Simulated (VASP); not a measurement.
# From one sheet to two: 1T-MgCl2 monolayer, part 5 of 5

What are the lattice, gap and band positions of 1T-MgCl2 monolayer, and what does a second sheet change?

VASP 6.6.1; optB86b-vdW; plane waves and PAW (Mg, Cl).

So far, gap on the k-mesh (eV): step 2 (relaxing the monolayer) 6.02; step 5 (the slab in a field, field -0.1) 6.01; step 6 (the slab in a field, field 0.1) 6.01; step 7 (a rigid stacking) 5.88; step 12 (relaxing the bilayer) 5.88.

### Step 13. Levels and bands of the bilayer

The same static run as for one sheet shows what the neighbour does to the levels.

Contents of INCAR:

```
SYSTEM = MgCl2
PREC = Normal
ENCUT = 350
EDIFF = 1E-06
NELM = 120
ISMEAR = 0
SIGMA = 0.03
LREAL = .FALSE.
ALGO = Fast
GGA = MK
AGGAC = 0
LUSE_VDW = .TRUE.
PARAM1 = 0.1234
PARAM2 = 1
LASPH = .TRUE.
NBANDS = 22
LORBIT = 11
LWAVE = .FALSE.
LCHARG = .FALSE.
KPAR = 4
IDIPOL = 3
LDIPOL = .TRUE.
DIPOL = 0.5 0.5 0.5
LVHAR = .TRUE.
LVACPOTAV = .TRUE.
NEDOS = 1500
```

Contents of POSCAR:

```
MgCl2
1.0
    3.6180665632      0.0000000000      0.0000000000
   -1.8090332816      3.1333375564      0.0000000000
    0.0000000000      0.0000000000     25.6316164552
Mg Cl
2 4
Direct
    0.0000000000      0.0000000000      0.3855976787
    0.0000000000      0.0000000000      0.6144023213
    0.3333333300      0.6666666700      0.3317190347
    0.6666666700      0.3333333300      0.4394833262
    0.3333333300      0.6666666700      0.5605166738
    0.6666666700      0.3333333300      0.6682809653
```

Contents of KPOINTS:

```
Automatic mesh
0
Gamma
9 9 1
0 0 0
```

Contents of KPOINTS_OPT:

```
Line mode
14
Line-mode
Reciprocal
  0.00000000   0.00000000   0.00000000 GAMMA
  0.50000000   0.00000000   0.00000000 M

  0.50000000   0.00000000   0.00000000 M
  0.33333333   0.33333333   0.00000000 K

  0.33333333   0.33333333   0.00000000 K
  0.00000000   0.00000000   0.00000000 GAMMA
```

Potentials, in the order of the species: Mg and Cl (PBE family, release 64).

Launch:

```bash
> mpirun -np 4 vasp_std
```

The log of the run:

```text
[... set-up lines as in an earlier step ...]
 entering main loop
       N       E                     dE             d eps       ncg     rms          rms(c)
DAV:   1     0.250911683377E+03    0.25091E+03   -0.94420E+03   528   0.813E+02
DAV:   2     0.243514323424E+02   -0.22656E+03   -0.21630E+03   802   0.191E+02
DAV:   3    -0.119314093154E+02   -0.36283E+02   -0.36123E+02   654   0.893E+01
DAV:   4    -0.128242801817E+02   -0.89287E+00   -0.89175E+00   648   0.177E+01
DAV:   5    -0.128469207177E+02   -0.22641E-01   -0.22638E-01   678   0.279E+00    0.594E+00
RMM:   6    -0.122716104447E+02    0.57531E+00   -0.10908E+00   578   0.459E+00    0.412E+00
RMM:   7    -0.122541946099E+02    0.17416E-01   -0.88793E-01   623   0.414E+00    0.221E+00
RMM:   8    -0.122546686973E+02   -0.47409E-03   -0.16535E-01   587   0.200E+00    0.100E+00
RMM:   9    -0.122471252143E+02    0.75435E-02   -0.15581E-02   657   0.676E-01    0.250E-01
RMM:  10    -0.122474133693E+02   -0.28816E-03   -0.24489E-03   700   0.268E-01    0.217E-01
RMM:  11    -0.122479649129E+02   -0.55154E-03   -0.70472E-03   663   0.371E-01    0.213E-01
RMM:  12    -0.122516167646E+02   -0.36519E-02   -0.95800E-03   659   0.437E-01    0.621E-01
RMM:  13    -0.122499523083E+02    0.16645E-02   -0.80738E-04   658   0.164E-01    0.521E-01
RMM:  14    -0.122493663399E+02    0.58597E-03   -0.33903E-04   660   0.976E-02    0.462E-01
RMM:  15    -0.122491638526E+02    0.20249E-03   -0.12346E-04   660   0.591E-02    0.440E-01
RMM:  16    -0.122489788654E+02    0.18499E-03   -0.60848E-05   659   0.407E-02    0.410E-01
RMM:  17    -0.122477500363E+02    0.12288E-02   -0.20100E-03   867   0.191E-01    0.201E-01
RMM:  18    -0.122476982425E+02    0.51794E-04   -0.51368E-05   675   0.355E-02    0.184E-01
RMM:  19    -0.122476037850E+02    0.94458E-04   -0.84287E-05   674   0.419E-02    0.154E-01
RMM:  20    -0.122475363506E+02    0.67434E-04   -0.51293E-05   672   0.342E-02    0.127E-01
RMM:  21    -0.122474491878E+02    0.87163E-04   -0.20626E-04   791   0.635E-02    0.710E-02
RMM:  22    -0.122474421368E+02    0.70510E-05   -0.11670E-04   678   0.515E-02    0.250E-02
RMM:  23    -0.122474486059E+02   -0.64691E-05   -0.86782E-06   662   0.191E-02    0.219E-02
RMM:  24    -0.122474516409E+02   -0.30350E-05   -0.82835E-06   645   0.143E-02    0.174E-02
RMM:  25    -0.122474523084E+02   -0.66755E-06   -0.15357E-05   665   0.179E-02    0.206E-03
RMM:  26    -0.122474545241E+02   -0.22157E-05   -0.15148E-06   463   0.722E-03    0.938E-04
RMM:  27    -0.122474558058E+02   -0.12817E-05   -0.46993E-07   469   0.380E-03    0.128E-03
RMM:  28    -0.122474563452E+02   -0.53943E-06   -0.17700E-07   415   0.227E-03
 [... a notice as in an earlier step ...]

   1 F= -.12247456E+02 E0= -.12247456E+02  d E =-.176971E-11
 Start KPOINTS_OPT (optional k-point list driver)
k-point batch [1-12\42]
       N       E                     dE             ncg
DAV:   1    -0.277951477386E+03   -0.39506E+04      528
DAV:   2    -0.283730853907E+04   -0.25594E+04      832
DAV:   3    -0.326138594480E+04   -0.42408E+03      672
DAV:   4    -0.327155371939E+04   -0.10168E+02      660
DAV:   5    -0.327184166905E+04   -0.28795E+00      680
DAV:   6    -0.327185096389E+04   -0.92948E-02      668
DAV:   7    -0.327185139328E+04   -0.42939E-03      686
DAV:   8    -0.327185141334E+04   -0.20062E-04      628
DAV:   9    -0.327185141430E+04   -0.95890E-06      480
[...]
k-point batch [37-42\42]
       N       E                     dE             ncg
DAV:   1     0.393397987864E+04   -0.71174E+03      264
DAV:   2     0.266730462049E+04   -0.12667E+04      412
DAV:   3     0.245286783915E+04   -0.21444E+03      336
DAV:   4     0.244802723635E+04   -0.48406E+01      326
DAV:   5     0.244788718564E+04   -0.14005E+00      334
DAV:   6     0.244788235664E+04   -0.48290E-02      326
DAV:   7     0.244788211488E+04   -0.24175E-03      340
DAV:   8     0.244788210165E+04   -0.13234E-04      288
DAV:   9     0.244788210092E+04   -0.73400E-06      234
```

Elapsed: 88 s, on 4 MPI ranks of Intel Xeon Platinum 8488C (Sapphire Rapids), shared host; peak memory 1.7 GiB.

From OUTCAR (step 13):

```text
   NELECT =      32.0000    total number of electrons

 E-fermi :  -4.3584

 k-point     1 :       0.0000    0.0000    0.0000
  band No.  band energies     occupation
    ...
     12      -4.5625      2.00000
     13      -4.5625      2.00000
     14      -4.5596      2.00000
     15      -4.5263      2.00000
     16      -4.5263      2.00000
     17       1.3888      0.00000
     18       1.8483      0.00000
     19       2.7168      0.00000
     20       2.8337      0.00000
     21       3.1642      0.00000
    ...

Total vdW correction in eV:      7.3297184

  Total        0.1427466      0.1427466     -0.0644242      0.0000000      0.0000000      0.0000000
  in kB        0.7870759      0.7870759     -0.3552218      0.0000000      0.0000000      0.0000000
  external PRESSURE =       0.4063100 kB  Pullay stress =       0.0000000 kB

 POSITION                                       TOTAL-FORCE (eV/Angst)
 -----------------------------------------------------------------------------------
      0.00000      0.00000      9.88349         0.000000      0.000000      0.002325
      0.00000      0.00000     15.74812         0.000000     -0.000000     -0.002325
     -0.00000      2.08889      8.50250        -0.000000      0.000000      0.001998
      1.80903      1.04445     11.26467        -0.000000      0.000000      0.003793
     -0.00000      2.08889     14.36695         0.000000     -0.000000     -0.003793
      1.80903      1.04445     17.12912         0.000000     -0.000000     -0.001998
 -----------------------------------------------------------------------------------
    total drift:                                0.000000      0.000000      0.000000

  FREE ENERGIE OF THE ION-ELECTRON SYSTEM (eV)
  ---------------------------------------------------
  free  energy   TOTEN  =       -12.2474563452 eV

  energy  without entropy=      -12.2474563452  energy(sigma->0) =      -12.24745635

Total vdW correction in eV:      7.3295918

 vacuum level on the upper side and lower side of the slab         3.799         3.799

[... 9 parts as in an earlier step ...]

[... 9 further parts left out ...]
```

Numbers from this step:

```
electronic steps                                  : 28
Fermi energy                                      : -4.358 eV
least gap on mesh and path                        : 5.881 eV
least direct gap on mesh and path                 : 5.915 eV
vacuum levels                                     : 3.799, 3.799 eV
ionisation potentials of the upper and lower face : 8.292, 8.292 eV
electron affinities of the upper and lower face   : 2.410, 2.410 eV
```

The electronic bands at the labelled points (eV, zero at the valence-band top; v1 is the highest filled band, c1 the lowest empty one):

```tsv
point	v4	v3	v2	v1	c1	c2	c3	c4
Γ	-0.07	-0.07	-0.03	-0.03	5.88	6.34	7.21	7.33
0.46 of the way	-0.35	-0.25	-0.18	-0.07	7.24	7.36	7.88	8.01
M	-0.51	-0.49	-0.48	-0.39	6.96	7.00	7.84	8.06
0.46 of the way	-0.71	-0.60	-0.46	-0.37	7.51	7.52	8.47	8.74
K	-0.68	-0.68	-0.42	-0.42	7.79	8.16	9.25	9.25
0.46 of the way	-0.68	-0.58	-0.27	-0.14	7.88	7.94	8.30	8.34
Γ	-0.07	-0.07	-0.03	-0.03	5.88	6.34	7.21	7.33
```

Of the projections kept (Mg, Cl), the largest for each band there; the rest of the weight can lie on other orbitals:

```tsv
point	v4	v3	v2	v1	c1	c2	c3	c4
Γ	Cl 0.99	Cl 0.99	Cl 0.98	Cl 0.98	Cl 0.62	Cl 0.64	Cl 0.66	Cl 0.55
M	Cl 0.99	Cl 0.99	Cl 0.99	Cl 0.99	Mg 0.71	Mg 0.75	Cl 0.62	Cl 0.57
K	Cl 0.99	Cl 0.99	Cl 0.99	Cl 0.99	Mg 0.65	Mg 0.57	Cl 0.61	Cl 0.61
Γ	Cl 0.99	Cl 0.99	Cl 0.98	Cl 0.98	Cl 0.62	Cl 0.64	Cl 0.66	Cl 0.55
```

Zero at the Fermi level. Table of planar average of the electrostatic potential by height:

```tsv
height (Å)	planar average of the electrostatic potential (eV)
0.0	8.16
0.5	8.16
1.0	8.16
1.5	8.16
2.0	8.16
2.5	8.16
3.0	8.16
3.5	8.16
4.0	8.16
4.5	8.16
5.0	8.16
5.5	8.16
6.0	8.15
6.5	8.11
7.0	7.89
7.5	6.75
8.0	0.00347
8.5	-7.51
9.0	-3.35
9.5	-1.02
10.0	-1.64
10.5	-0.805
11.0	-6.42
11.5	-5.28
12.0	4.51
12.5	7.44
13.0	7.63
13.5	5.95
14.0	-2.92
14.5	-7.40
15.0	-1.70
15.5	-1.38
16.0	-1.37
16.5	-1.74
17.0	-7.42
17.5	-2.84
18.0	5.99
18.5	7.74
19.0	8.08
19.5	8.14
20.0	8.15
20.5	8.16
21.0	8.16
21.5	8.16
22.0	8.16
22.5	8.16
23.0	8.16
23.5	8.16
24.0	8.16
24.5	8.16
25.0	8.16
25.5	8.16
```

Density of states in the PAW spheres, an atom over height of the layer and energy from the Fermi level.

Ten even steps from '_' (0.00 states/eV) to '@' (2.26 states/eV), each cell a mean:
```
____________
____....____
%%__@@@@__%%
%%__****__%%
**__****__**
==__====__==
..__....__..
::__::::__::
==__====__==
::__::::__::
____________
____________
____________
____________
____________
____________
____________
____________
____________
____________
____________
____________
```
Columns: height of the layer (Å) from 8.5 to 17.1 (not evenly spaced); rows upwards: energy from the Fermi level (eV) from -7.9 to 0.5.

The map of layer states is cut here 0.5 eV above the Fermi level, so it leaves out the states above that.

The vacuum level lies 8.29 eV above the highest filled level at the upper face; both faces agree, as the slab has next to no dipole.

The program found no field-free point at its default tolerance, but its printed level agrees with the flat part of the planar average.

### Step 14. Putting the energies together

This step: monolayer and bilayer, optB86b-vdW; plane waves and PAW (VASP 6.6.1).

This step runs nothing: it gathers the runs above.

Numbers from this step:

```yaml
polarisability_per_area_of_the_slab_or_monolayer: 0.3007 Å
binding_energy: -15.80 meV/Å²
interlayer_gap: 3.102 Å
bilayer_gap: 5.881 eV
bilayer_level_below_vacuum: 8.292 eV
lattice_a: 3.618 Å
lattice_b: 3.618 Å
thickness: 2.766 Å
monolayer_gap: 6.023 eV
ionisation_potential_at_the_upper_face: 8.334 eV
```

VASP counts both for electrons: a positive EFIELD is a field along -c, and a positive dipole, in electrons times A, points along -c. Field, by row:

```tsv
EFIELD (eV/Å)	dipole along z of the monolayer (e Å)	energy change of the monolayer (eV)
-0.1	-0.02367	-0.001207
0	0	0
0.1	0.02367	-0.001207
```

Rigid sheets, 3.1 Å apart. Stackings, by row:

```tsv
stacking	energy above the lowest (meV/Å²)
same orientation, shift 0.00 0.00	0
turned by 180 degrees, shift 0.33 0.67	0.007951
same orientation, shift 0.67 0.33	0.07338
same orientation, shift 0.33 0.67	10.85
turned by 180 degrees, shift 0.00 0.00	10.87
```

The polarisability is the slope of the dipole against the field, as a volume for each unit of area.

### Step 15. Summary of results

- lattice a: 3.62 Å
- monolayer gap: 6.02 eV
- binding energy: -15.8 meV/Å²
- interlayer gap: 3.10 Å
- bilayer gap: 5.88 eV
- polarisability per area of the slab or monolayer: 0.301 Å

**Reading.** The monolayer relaxes to a = 3.618 Å and has a gap of 6.02 eV. The ionisation potential is 8.33 eV at both faces. Of 5 rigid stackings the lowest has the upper sheet in the same orientation and shifted by (0.00, 0.00) in cell vectors, and the highest lies 10.9 meV/Å² above it. Relaxed, the sheets lie 3.10 Å apart and bind by 15.8 meV/Å². The next stacking lies close, and only the lowest was relaxed, so the order could change. The second sheet narrows the gap, to 5.88 eV. All runs are without spin polarisation. The bilayer keeps the monolayer's lattice, and only high-symmetry stackings were tried. Semilocal gaps are too small.

[Lines on the potential files, build, host, timing and source positions are cut from VASP's logs without a mark.]

[Logs are printed without paths, hosts, clocks, repeated set-up lines and the standing remarks that a program may print on its own settings, such as how far it seeks lower states.]

[Hosts, paths, dates, database ids (printed as entryN), source tags and the programs' standing remarks are cut or masked in the printed files.]

[Runs that stopped without an error message from VASP are left out.]

[In band tables of VASP the shares of atoms and orbitals are scaled to a sum of 1 inside the atoms' spheres.]
